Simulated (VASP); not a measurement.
Computed with PBEsol GGA with spin-orbit coupling, VASP's PBE PAW potentials (set 64) (plane waves; VASP).

VASP ran on this input.

### POSCAR
```
Al2HgTe4
1
   -3.0475070000     3.0475070000     5.8280080000
    3.0475070000    -3.0475070000     5.8280080000
    3.0475070000     3.0475070000    -5.8280080000
Al Hg Te
2 1 4
Direct
  0.2500000000   0.7500000000   0.5000000000
  0.5000000000   0.5000000000   0.0000000000
  0.0000000000   0.0000000000   0.0000000000
  0.8641800000   0.3948700000   0.9847700000
  0.6051300000   0.5899000000   0.4693100000
  0.4101000000   0.8794100000   0.0152300000
  0.1205900000   0.1358200000   0.5306900000
```

**INCAR**
```
SYSTEM  =  Al2HgTe4
PREC  =  Accurate; ENCUT  =  300; LREAL  =  .FALSE.
LASPH  =  .TRUE.
EDIFF  =  1E-6; NELM  =  100; ALGO  =  Normal
LMAXMIX  =  6
ISMEAR  =  -1; SIGMA  =  0.02
GGA  =  PS; GGA_COMPAT  =  .FALSE.
MAGMOM  =  0.0 0.0 0.0 0.0 0.0 0.0 0.0 0.0 0.0 0.0 0.0 0.0 0.0 0.0 0.0 0.0 0.0 0.0 0.0 0.0 0.0
LSORBIT  =  .TRUE.; LNONCOLLINEAR  =  .TRUE.
ISIF  =  2
LWAVE  =  .FALSE.; LCHARG  =  .FALSE.; LORBIT  =  11
```

KPOINTS:
```
Automatic mesh
0
Gamma
3 3 3
0 0 0
```

POTCAR, in this order: Al Hg Te (PBE.64 set). Program: vasp_ncl.

### Question
Predict the energy per atom (σ→0), pressure, largest force, band gap (on the k-mesh).

### Answer

```
Item                               Value
------------------------  --------------
energy per atom (σ→0)     -3.676 eV/atom
band gap (on the k-mesh)         1.00 eV
pressure                       23.3 kbar
largest force                 0.503 eV/Å
```

### OSZICAR
```
...
DAV:   9    -0.257297965892E+02    0.23721E-02   -0.97447E-03   904   0.816E-01    0.822E-01
DAV:  10    -0.257299487882E+02   -0.15220E-03   -0.29498E-03   904   0.430E-01    0.307E-01
DAV:  11    -0.257299967867E+02   -0.47998E-04   -0.18711E-04  1000   0.907E-02    0.751E-02
DAV:  12    -0.257300151255E+02   -0.18339E-04   -0.14675E-04   920   0.110E-01    0.335E-02
DAV:  13    -0.257300222456E+02   -0.71201E-05   -0.32928E-05   912   0.479E-02    0.173E-02
DAV:  14    -0.257300242533E+02   -0.20076E-05   -0.67022E-06   912   0.163E-02    0.773E-03
DAV:  15    -0.257300240371E+02    0.21614E-06   -0.17473E-06   720   0.121E-02
   1 F= -.25730024E+02 E0= -.25730024E+02  d E =-.149240E-10  mag=     0.0000     0.0000    -0.0000
```

The structure is a computed database's Al2HgTe4 entry (I-4) with its cell scaled; how it stands against other phases isn't given here. Neither cell nor atoms were relaxed after that, so the pressure and forces are those of a strained crystal, and the pressure isn't corrected for Pulay stress at the 300 eV cutoff. The k-mesh is coarse (spacing up to 0.49 per Å, 2π included), so the numbers may not be converged in it. The run is one of a series of settings (GGA_COMPAT = .FALSE., LNONCOLLINEAR = .TRUE., LSORBIT = .TRUE., MAGMOM = 0.0 0.0 0.0 0.0 0.0 0.0 0.0 0.0 0.0 0.0 0.0 0.0 0.0 0.0 0.0 0.0 0.0 0.0 0.0 0.0 0.0, program vasp_ncl against the base run), some of them coarse on purpose.
